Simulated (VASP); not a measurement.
Computed with LDA (Ceperley-Alder, Perdew-Zunger), VASP's LDA PAW potentials (set 64) (plane waves; VASP).

Input for VASP

KPOINTS:
```
K-points
0
Gamma
2 2 2
```

### INCAR
```
ALGO  =  Normal
EDIFF  =  1E-6
ENCUT  =  400
ISIF  =  2
ISMEAR  =  -1
ISPIN  =  2
LASPH  =  .TRUE.
LCHARG  =  .FALSE.
LMAXMIX  =  4
LORBIT  =  11
LREAL  =  .FALSE.
LWAVE  =  .FALSE.
NELM  =  100
PREC  =  Accurate
SIGMA  =  0.02
SYSTEM  =  KMnF3
```

POSCAR:
```
KMnF3
4.182680
  1.0000000000   0.0000000000   0.0000000000
  0.0000000000   1.0000000000   0.0000000000
  0.0000000000   0.0000000000   1.0000000000
K Mn F
1 1 3
Cart
  0.5000000000   0.5000000000   0.5000000000
  0.0000000000   0.0000000000   0.0000000000
  0.5000000000   0.0000000000   0.0000000000
  0.0000000000   0.5000000000   0.0000000000
  0.0000000000   0.0000000000   0.5000000000
```

POTCAR, in this order: K_sv Mn_pv F (LDA.64 set). Program: vasp_std. The INCAR's line for the spin-polarised start is left out here.

Output

### OSZICAR
```
       N       E                     dE             d eps       ncg     rms          rms(c)
DAV:   1     0.423835148520E+03    0.42384E+03   -0.20994E+04   440   0.138E+03
DAV:   2    -0.260957215907E+01   -0.42644E+03   -0.41576E+03   543   0.446E+02
DAV:   3    -0.317183695339E+02   -0.29109E+02   -0.28758E+02   490   0.122E+02
DAV:   4    -0.331663707481E+02   -0.14480E+01   -0.14436E+01   716   0.195E+01
DAV:   5    -0.331823342882E+02   -0.15964E-01   -0.15944E-01   529   0.173E+00    0.158E+01
DAV:   6    -0.305871342698E+02    0.25952E+01   -0.18639E+01   503   0.329E+01    0.161E+01
DAV:   7    -0.304349988355E+02    0.15214E+00   -0.11118E+00   450   0.108E+01    0.102E+01
DAV:   8    -0.303886404383E+02    0.46358E-01   -0.19338E-01   508   0.357E+00    0.526E+00
DAV:   9    -0.303625050618E+02    0.26135E-01   -0.46474E-02   466   0.203E+00    0.625E-01
DAV:  10    -0.303627208208E+02   -0.21576E-03   -0.13176E-02   551   0.944E-01    0.248E-01
DAV:  11    -0.303629203178E+02   -0.19950E-03   -0.68787E-04   486   0.219E-01    0.948E-02
DAV:  12    -0.303629322997E+02   -0.11982E-04   -0.10038E-04   496   0.101E-01    0.328E-02
DAV:  13    -0.303629348703E+02   -0.25705E-05   -0.15560E-05   526   0.312E-02    0.175E-02
DAV:  14    -0.303629355362E+02   -0.66596E-06   -0.39069E-06   411   0.176E-02
   1 F= -.30362936E+02 E0= -.30362936E+02  d E =-.462939E-10  mag=     5.0000
```

### OUTCAR
```
------------------------ aborting loop because EDIFF is reached ----------------------------------------
  FORCE on cell =-STRESS in cart. coord.  units (eV):
  Direction    XX          YY          ZZ          XY          YZ          ZX
  --------------------------------------------------------------------------------------
  Total       -5.0079620     -5.0079620     -5.0079620      0.0000000      0.0000000     -0.0000000
  in kB     -109.6497612   -109.6497612   -109.6497612      0.0000000      0.0000000     -0.0000000
  external PRESSURE =    -109.6497612 kB  Pullay stress =       0.0000000 kB
  volume of cell :       73.18
      direct lattice vectors                 reciprocal lattice vectors
     4.182680000  0.000000000  0.000000000     0.239081163  0.000000000  0.000000000
     0.000000000  4.182680000  0.000000000     0.000000000  0.239081163  0.000000000
     0.000000000  0.000000000  4.182680000     0.000000000  0.000000000  0.239081163
 POSITION                                       TOTAL-FORCE (eV/Angst)
 -----------------------------------------------------------------------------------
      2.09134      2.09134      2.09134         0.000000      0.000000      0.000000
      0.00000      0.00000      0.00000         0.000000      0.000000      0.000000
      2.09134      0.00000      0.00000         0.000000      0.000000      0.000000
      0.00000      2.09134      0.00000         0.000000      0.000000      0.000000
      0.00000      0.00000      2.09134         0.000000      0.000000      0.000000
 -----------------------------------------------------------------------------------
    total drift:                                0.000000      0.000000     -0.000000
  FREE ENERGIE OF THE ION-ELECTRON SYSTEM (eV)
  ---------------------------------------------------
  free  energy   TOTEN  =       -30.3629355362 eV

  energy  without entropy=      -30.3629355362  energy(sigma->0) =      -30.36293554

 total charge

# of ion       s       p       d       tot
------------------------------------------
    1        1.949   5.556   0.019   7.525
    2        0.187   6.171   4.970  11.328
    3        1.755   4.355   0.000   6.110
    4        1.755   4.355   0.000   6.110
    5        1.755   4.355   0.000   6.110
--------------------------------------------------
tot          7.402  24.793   4.990  37.185

 magnetization (x)

# of ion       s       p       d       tot
------------------------------------------
    1       -0.000   0.000   0.000   0.000
    2        0.033   0.013   4.495   4.541
    3        0.007   0.065   0.000   0.073
    4        0.007   0.065   0.000   0.073
    5        0.007   0.065   0.000   0.073
--------------------------------------------------
tot          0.054   0.209   4.495   4.759
```
(Selected blocks of OUTCAR.)

At this cut-off the stress carries a Pulay error, which pulls relaxed volumes low.  The run has a spin-polarised start. Other spin orders were not tried in this run. With one Mn per cell the order is ferromagnetic, whereas real KMnF3 orders antiferromagnetically.

The structure comes from a computed database's KMnF3 entry (Pm-3m); how it stands against other phases isn't given here. The cell was not relaxed at this level. The k-mesh is coarse (spacing up to 0.75 per Å, 2π included), so the numbers may not be converged in it. The run is one of a series of settings (KPOINTS 2×2×2 Γ-centred mesh against the base run), some of them coarse on purpose.
